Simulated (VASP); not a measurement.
# The low-index faces of La, part 3 of 5

Aim: compare the low-index faces of La at one level of theory.

VASP 6.6.1; PBEsol; plane waves and PAW (La).

So far. Step 3 (The bulk reference, job self-consistent run, k-mesh …): The run ends at a pressure of -0.06 GPa. Step 4 (Relaxing the slab, 8 atoms, face La(0001)): The run ended after 7 ionic steps, 0.034 eV below its first step, once the forces on the free atoms met EDIFFG = -0.03.

## 5. Potential and states of the slab, 8 atoms, face La(0001)

A static run writes the electrostatic potential without exchange and correlation (LVHAR), which is flat in the vacuum and gives the level to count from. The dipole correction cancels the field that unlike faces would set up across the vacuum.

INCAR

```
SYSTEM = La
PREC = Normal
ENCUT = 320
EDIFF = 1E-06
NELM = 120
ISMEAR = 1
SIGMA = 0.15
LREAL = .FALSE.
ALGO = Fast
GGA = PS
NBANDS = 54
LASPH = .TRUE.
LORBIT = 11
LWAVE = .FALSE.
LCHARG = .TRUE.
KPAR = 4
IDIPOL = 3
LDIPOL = .TRUE.
DIPOL = 0.5 0.5 0.5
LVHAR = .TRUE.
LVACPOTAV = .TRUE.
NEDOS = 1500
```

POSCAR

```
La
1.0
    3.6611282867      0.0000000000      0.0000000000
    1.8305641434      3.1706301028      0.0000000000
    0.0000000000      0.0000000000     35.8409676542
La
8
Direct
    0.6666666700      0.6666666700      0.2107213679
    0.0000000000      0.0000000000      0.2901924213
    0.6666666700      0.6666666700      0.3763038370
    0.0000000000      0.0000000000      0.4579247563
    0.6666666700      0.6666666700      0.5420752437
    0.0000000000      0.0000000000      0.6236961630
    0.6666666700      0.6666666700      0.7098075787
    0.0000000000      0.0000000000      0.7892786321
```

KPOINTS

```
Automatic mesh
0
Gamma
12 12 1
0 0 0
```

Potentials, in the order of the species: La (PBE family, release 64).

Run with:

```
> mpirun -np 4 vasp_std
```

The log of the run:

```text
[... set-up lines as in an earlier step ...]
 entering main loop
       N       E                     dE             d eps       ncg     rms          rms(c)
DAV:   1     0.122282098319E+04    0.12228E+04   -0.23296E+04  2156   0.144E+03
DAV:   2     0.363103333770E+03   -0.85972E+03   -0.84131E+03  2860   0.430E+02
DAV:   3     0.226404978293E+02   -0.34046E+03   -0.33714E+03  3268   0.301E+02
DAV:   4    -0.327906275271E+02   -0.55431E+02   -0.54166E+02  3688   0.123E+02
DAV:   5    -0.421148056044E+02   -0.93242E+01   -0.90332E+01  4032   0.557E+01    0.894E+00
RMM:   6    -0.542961210282E+02   -0.12181E+02   -0.47744E+01  3306   0.548E+01    0.110E+01
RMM:   7    -0.403934468433E+02    0.13903E+02   -0.15837E+01  2871   0.297E+01    0.574E+00
RMM:   8    -0.396724639254E+02    0.72098E+00   -0.14648E+01  3635   0.144E+01    0.333E+00
RMM:   9    -0.404322563257E+02   -0.75979E+00   -0.12314E+01  3728   0.823E+00    0.170E+00
RMM:  10    -0.406218049556E+02   -0.18955E+00   -0.42497E+00  3654   0.678E+00    0.140E+00
RMM:  11    -0.409288232628E+02   -0.30702E+00   -0.26702E+00  3664   0.488E+00    0.129E+00
RMM:  12    -0.408289495981E+02    0.99874E-01   -0.14307E+00  3670   0.349E+00    0.655E-01
RMM:  13    -0.409424838538E+02   -0.11353E+00   -0.97887E-01  3819   0.201E+00    0.658E-01
RMM:  14    -0.409902530584E+02   -0.47769E-01   -0.68040E-01  3650   0.241E+00    0.406E-01
RMM:  15    -0.410419566534E+02   -0.51704E-01   -0.55365E-01  3698   0.166E+00    0.291E-01
RMM:  16    -0.410646419186E+02   -0.22685E-01   -0.35366E-01  3697   0.133E+00    0.191E-01
RMM:  17    -0.411031605914E+02   -0.38519E-01   -0.36510E-01  3857   0.107E+00    0.129E-01
RMM:  18    -0.411282796398E+02   -0.25119E-01   -0.24346E-01  4033   0.874E-01    0.114E-01
RMM:  19    -0.411544911339E+02   -0.26211E-01   -0.26104E-01  3790   0.830E-01    0.727E-02
RMM:  20    -0.411721286738E+02   -0.17638E-01   -0.17976E-01  4031   0.682E-01    0.951E-02
RMM:  21    -0.411904008628E+02   -0.18272E-01   -0.18464E-01  4038   0.611E-01    0.126E-01
RMM:  22    -0.412041486155E+02   -0.13748E-01   -0.13330E-01  3786   0.555E-01    0.199E-01
RMM:  23    -0.412164600556E+02   -0.12311E-01   -0.13308E-01  3907   0.496E-01    0.217E-01
RMM:  24    -0.412261095541E+02   -0.96495E-02   -0.98437E-02  3578   0.450E-01    0.244E-01
RMM:  25    -0.412369686963E+02   -0.10859E-01   -0.99540E-02  3370   0.423E-01    0.288E-01
RMM:  26    -0.412441529765E+02   -0.71843E-02   -0.74542E-02  3177   0.382E-01    0.309E-01
RMM:  27    -0.412520336734E+02   -0.78807E-02   -0.74613E-02  3163   0.360E-01    0.338E-01
RMM:  28    -0.412583316465E+02   -0.62980E-02   -0.57250E-02  3453   0.335E-01    0.361E-01
RMM:  29    -0.412656460333E+02   -0.73144E-02   -0.57911E-02  3428   0.318E-01    0.404E-01
RMM:  30    -0.412751008000E+02   -0.94548E-02   -0.49470E-02  4023   0.345E-01    0.493E-01
[...]
RMM:  50    -0.412829576118E+02   -0.37496E-03   -0.37954E-03  3005   0.963E-02    0.198E-02
RMM:  51    -0.412833449638E+02   -0.38735E-03   -0.37867E-03  2734   0.889E-02    0.168E-02
RMM:  52    -0.412835953532E+02   -0.25039E-03   -0.25925E-03  2641   0.811E-02    0.181E-02
RMM:  53    -0.412838593131E+02   -0.26396E-03   -0.26659E-03  2583   0.752E-02    0.231E-02
RMM:  54    -0.412840148840E+02   -0.15557E-03   -0.16785E-03  3029   0.765E-02    0.214E-02
RMM:  55    -0.412841900983E+02   -0.17521E-03   -0.17878E-03  3523   0.753E-02    0.165E-02
RMM:  56    -0.412843445883E+02   -0.15449E-03   -0.12127E-03  2747   0.668E-02    0.358E-02
RMM:  57    -0.412844663935E+02   -0.12181E-03   -0.13251E-03  2392   0.595E-02    0.406E-02
RMM:  58    -0.412845222720E+02   -0.55879E-04   -0.11391E-03  3042   0.677E-02    0.176E-02
RMM:  59    -0.412846249764E+02   -0.10270E-03   -0.10930E-03  2674   0.585E-02    0.977E-03
RMM:  60    -0.412847238574E+02   -0.98881E-04   -0.90236E-04  2536   0.583E-02    0.117E-02
RMM:  61    -0.412847907468E+02   -0.66889E-04   -0.79294E-04  2374   0.541E-02    0.149E-02
WARNING in EDDRMM: call to ZHEGV failed, returncode =   6  3     38
RMM:  62    -0.412848567659E+02   -0.66019E-04   -0.67837E-04  2313   0.520E-02    0.170E-02
RMM:  63    -0.412849163278E+02   -0.59562E-04   -0.60295E-04  2330   0.494E-02    0.184E-02
RMM:  64    -0.412849774878E+02   -0.61160E-04   -0.53918E-04  2318   0.472E-02    0.214E-02
RMM:  65    -0.412850151673E+02   -0.37679E-04   -0.45881E-04  2339   0.476E-02    0.258E-02
RMM:  66    -0.412850632268E+02   -0.48059E-04   -0.42569E-04  2445   0.437E-02    0.323E-02
RMM:  67    -0.412851035623E+02   -0.40336E-04   -0.36492E-04  2411   0.419E-02    0.361E-02
RMM:  68    -0.412851203654E+02   -0.16803E-04   -0.31574E-04  2290   0.370E-02    0.396E-02
RMM:  69    -0.412851449560E+02   -0.24591E-04   -0.28057E-04  2279   0.355E-02    0.410E-02
WARNING in EDDRMM: call to ZHEGV failed, returncode =   8  4     38
RMM:  70    -0.412851738809E+02   -0.28925E-04   -0.25073E-04  2275   0.335E-02    0.415E-02
RMM:  71    -0.412852057362E+02   -0.31855E-04   -0.22855E-04  2280   0.328E-02    0.420E-02
RMM:  72    -0.412852260723E+02   -0.20336E-04   -0.19742E-04  2267   0.321E-02    0.427E-02
RMM:  73    -0.412852460967E+02   -0.20024E-04   -0.17970E-04  2249   0.288E-02    0.435E-02
RMM:  74    -0.412852612185E+02   -0.15122E-04   -0.15968E-04  2236   0.292E-02    0.441E-02
RMM:  75    -0.412852746693E+02   -0.13451E-04   -0.14291E-04  2232   0.269E-02    0.446E-02
RMM:  76    -0.412853111422E+02   -0.36473E-04   -0.13292E-04  2288   0.272E-02    0.411E-02
RMM:  77    -0.412853215784E+02   -0.10436E-04   -0.11637E-04  2226   0.235E-02    0.416E-02
RMM:  78    -0.412853302077E+02   -0.86292E-05   -0.10212E-04  2165   0.197E-02    0.427E-02
RMM:  79    -0.412853403959E+02   -0.10188E-04   -0.92698E-05  2166   0.198E-02    0.435E-02
RMM:  80    -0.412853464182E+02   -0.60223E-05   -0.80703E-05  2113   0.189E-02    0.435E-02
RMM:  81    -0.412853350614E+02    0.11357E-04   -0.73105E-05  2085   0.193E-02    0.445E-02
RMM:  82    -0.412853440578E+02   -0.89964E-05   -0.62149E-05  2044   0.172E-02    0.459E-02
RMM:  83    -0.412853576837E+02   -0.13626E-04   -0.59496E-05  2053   0.183E-02    0.473E-02
RMM:  84    -0.412853703039E+02   -0.12620E-04   -0.52483E-05  2059   0.197E-02    0.485E-02
RMM:  85    -0.412853660861E+02    0.42179E-05   -0.45770E-05  1992   0.190E-02    0.473E-02
RMM:  86    -0.412853411009E+02    0.24985E-04   -0.45350E-05  2169   0.202E-02    0.420E-02
RMM:  87    -0.412853466215E+02   -0.55206E-05   -0.39707E-05  1999   0.205E-02    0.424E-02
RMM:  88    -0.412853497544E+02   -0.31329E-05   -0.32446E-05  1926   0.182E-02    0.424E-02
RMM:  89    -0.412853502396E+02   -0.48521E-06   -0.31183E-05  1917   0.195E-02    0.418E-02
RMM:  90    -0.412853526381E+02   -0.23985E-05   -0.25774E-05  1885   0.186E-02    0.419E-02
RMM:  91    -0.412853288198E+02    0.23818E-04   -0.37392E-05  2383   0.247E-02    0.358E-02
RMM:  92    -0.412853383132E+02   -0.94935E-05   -0.23162E-05  1971   0.273E-02    0.358E-02
RMM:  93    -0.412853443757E+02   -0.60625E-05   -0.20706E-05  1860   0.208E-02    0.359E-02
RMM:  94    -0.412853442104E+02    0.16528E-06   -0.17482E-05  1831   0.173E-02    0.351E-02
WARNING in EDDRMM: call to ZHEGV failed, returncode =   6  3     35
RMM:  95    -0.412853453635E+02   -0.11531E-05   -0.16993E-05  1813   0.178E-02    0.350E-02
RMM:  96    -0.412852947207E+02    0.50643E-04   -0.11611E-04  3348   0.409E-02    0.215E-02
RMM:  97    -0.412852950770E+02   -0.35628E-06   -0.71740E-05  2359   0.271E-02    0.184E-02
WARNING in EDDRMM: call to ZHEGV failed, returncode =   6  3     47
RMM:  98    -0.412852970632E+02   -0.19862E-05   -0.30988E-05  2260   0.262E-02    0.169E-02
RMM:  99    -0.412852993810E+02   -0.23178E-05   -0.22720E-05  2129   0.228E-02    0.168E-02
RMM: 100    -0.412853001972E+02   -0.81618E-06   -0.19307E-05  2060   0.221E-02    0.165E-02
RMM: 101    -0.412853011722E+02   -0.97497E-06   -0.13811E-05  1937   0.216E-02    0.179E-02
RMM: 102    -0.412853039400E+02   -0.27678E-05   -0.87969E-06  1817   0.205E-02    0.206E-02
RMM: 103    -0.412853096006E+02   -0.56606E-05   -0.12014E-05  2086   0.195E-02    0.235E-02
RMM: 104    -0.412853122542E+02   -0.26536E-05   -0.81797E-06  1880   0.212E-02    0.247E-02
RMM: 105    -0.412853138770E+02   -0.16227E-05   -0.74492E-06  1783   0.188E-02    0.252E-02
RMM: 106    -0.412853082880E+02    0.55890E-05   -0.59249E-06  1805   0.230E-02    0.211E-02
RMM: 107    -0.412853087648E+02   -0.47679E-06   -0.53477E-06  1711   0.169E-02
 -----------------------------------------------------------------------------
|                                                                             |
|           W    W    AA    RRRRR   N    N  II  N    N   GGGG   !!!           |
|           W    W   A  A   R    R  NN   N  II  NN   N  G    G  !!!           |
|           W    W  A    A  R    R  N N  N  II  N N  N  G       !!!           |
|           W WW W  AAAAAA  RRRRR   N  N N  II  N  N N  G  GGG   !            |
|           WW  WW  A    A  R   R   N   NN  II  N   NN  G    G                |
|           W    W  A    A  R    R  N    N  II  N    N   GGGG   !!!           |
|                                                                             |
|     Did not find any points to average over, which means that no vacuum     |
|     field-free region was found. Please increase the size of  your cell     |
|     in the dimension of the dipole correction to obtain accurate            |
|     workfunction values.                                                    |
|                                                                             |
 -----------------------------------------------------------------------------

   1 F= -.41285309E+02 E0= -.41285933E+02  d E =0.187247E-02
```

It took 4.2 min on 4 MPI ranks of Intel Xeon Platinum 8559C (Emerald Rapids), shared host; peak memory 1.2 GiB.

From OUTCAR (step 5):

```text
   NELECT =      88.0000    total number of electrons

 dipolmoment           0.000000      0.000000      0.000016 electrons x Angstroem

 E-fermi :   4.5517

 k-point     1 :       0.0000    0.0000    0.0000
  band No.  band energies     occupation
    ...
     36       2.4867      2.00000
     37       2.7203      2.00000
     38       2.7613      2.00000
     39       2.8397      2.00000
     40       2.8522      2.00000
     41       4.7781     -0.05443
     42       4.8008     -0.04058
     43       5.2629     -0.00000
     44       5.4411     -0.00000
     45       5.5552     -0.00000
    ...

  Total       -1.1853782     -1.1853782      0.0339063     -0.0000000      0.0000000     -0.0000000
  in kB       -4.5648578     -4.5648578      0.1305721     -0.0000000      0.0000000     -0.0000000
  external PRESSURE =      -2.9997145 kB  Pullay stress =       0.0000000 kB

 POSITION                                       TOTAL-FORCE (eV/Angst)
 -----------------------------------------------------------------------------------
      3.66113      2.11375      7.55246        -0.000000     -0.000000      0.014498
      0.00000      0.00000     10.40078         0.000000      0.000000     -0.005013
      3.66113      2.11375     13.48709        -0.000000      0.000000     -0.031999
      0.00000      0.00000     16.41247        -0.000000      0.000000      0.005452
      3.66113      2.11375     19.42850         0.000000      0.000000     -0.005452
      0.00000      0.00000     22.35387         0.000000     -0.000000      0.031999
      3.66113      2.11375     25.44019        -0.000000      0.000000      0.005013
      0.00000      0.00000     28.28851         0.000000      0.000000     -0.014498
 -----------------------------------------------------------------------------------
    total drift:                               -0.000099     -0.000057      0.000685

  FREE ENERGIE OF THE ION-ELECTRON SYSTEM (eV)
  ---------------------------------------------------
  free  energy   TOTEN  =       -41.2853087648 eV

  energy  without entropy=      -41.2871812337  energy(sigma->0) =      -41.28593292

 vacuum level on the upper side and lower side of the slab         7.847         7.847

[... 8 parts as in an earlier step ...]

[... 9 further parts left out ...]
```

Numbers from this step:

```
electronic cycles                          : 107
Fermi energy                               : 4.552 eV
dipole moment                              : 0, 0, 1.60e-5 e·Å
vacuum levels                              : 7.847, 7.847 eV
work functions of the upper and lower face : 3.295, 3.295 eV
```

The planar average of the electrostatic potential oscillates, so the rows of the table below give means over windows of 3.02 Å about each position, cut where the curve ends. Its maxima inside the range that stand out by 2 % of the span (Å: eV): 9.0: 0.0867, 12.0: 0.789, 14.9: 0.326, 17.9: 0.600, 20.9: 0.326, 23.9: 0.789, 26.9: 0.0869. Its minima: 7.5: -20.8, 10.4: -20.6, 13.4: -20.6, 16.5: -20.6, 19.4: -20.6, 22.4: -20.6, 25.4: -20.6, 28.3: -20.8.

Zero at the Fermi level. Planar average of the electrostatic potential against height; means over each step:

height (Å), planar average of the electrostatic potential (eV) and a bar from the least value:
```
     1.51        3.3 ##############################
     4.53        2.9 #############################
     7.55       -8.5 
    10.57       -8.2 #
    13.59       -8.3 
    16.61       -8.2 #
    19.63       -8.3 
    22.65       -8.2 #
    25.67       -8.3 
    28.69       -8.2 #
    31.71        3.1 ##############################
    34.73        3.3 ##############################
```

Density of states in the PAW spheres, an atom over height of the layer and energy from the Fermi level.

Ten even steps from '_' (0.00 states/eV) to '@' (0.98 states/eV), each cell a mean:
```
@@############@@
@@%%@@@@@@@@%%@@
####**####**####
****++++++++****
**############**
--++++++++++++--
____........____
________________
________________
________________
________________
________________
________________
________________
________________
________________
________________
________________
________________
________________
________________
________________
```
Columns: height of the layer (Å) from 7.6 to 28.3 (not evenly spaced); rows upwards: energy from the Fermi level (eV) from -7.9 to 0.5.

Valence density in the ca plane at fractional y = 0.000, with atoms of La within 0.2 Å of it. It is the smooth field of the valence electrons, not physical close to the nuclei.

Ten even steps from '0' (0.0 e/Å³) to '9' (1.6 e/Å³), each cell a mean:
```
72000000001389688310000000027968941000000000
41000000000159995200000000014899620000000000
10000111000124442100011110001344210000000000
00001222100001110000112211000111000000000000
00001333100000000000123321000000000000000000
00001232100000000000123321000000000000000000
10001121100012221000012210001222100000000000
31000011000136763100001100013677410000000000
62000000001279997200000000026999830000000000
83100000001398279410000000128936941000000000
```
Columns run along c (16.0 Å, from fractional 0.48 to 0.93 of the cell), rows up along a (3.7 Å). Atoms in or near the plane, at fractional coordinates: La at (0.62, 0.00), La at (0.79, 0.00).

The map of layer states is cut here 0.5 eV above the Fermi level, so it leaves out the states above that.

The vacuum level lies 3.30 eV above the Fermi level at the upper face; both faces agree, as the slab has next to no dipole.

The program found no field-free point at its default tolerance, but its printed level agrees with the flat part of the planar average.

On this mesh the fine structure of the density of states is sampling noise, and high empty states may be cut by the number of bands.

(Part 3 of 5 ends here.)

[Lines on the potential files, build, host, timing and source positions are cut from VASP's logs without a mark.]

[Logs are printed without paths, hosts, clocks, repeated set-up lines and the standing remarks that a program may print on its own settings, such as how far it seeks lower states.]

[Hosts, paths, dates, database ids (printed as entryN), source tags and the programs' standing remarks are cut or masked in the printed files.]

[Runs that stopped without an error message from VASP are left out.]

[In band tables of VASP the shares of atoms and orbitals are scaled to a sum of 1 inside the atoms' spheres.]
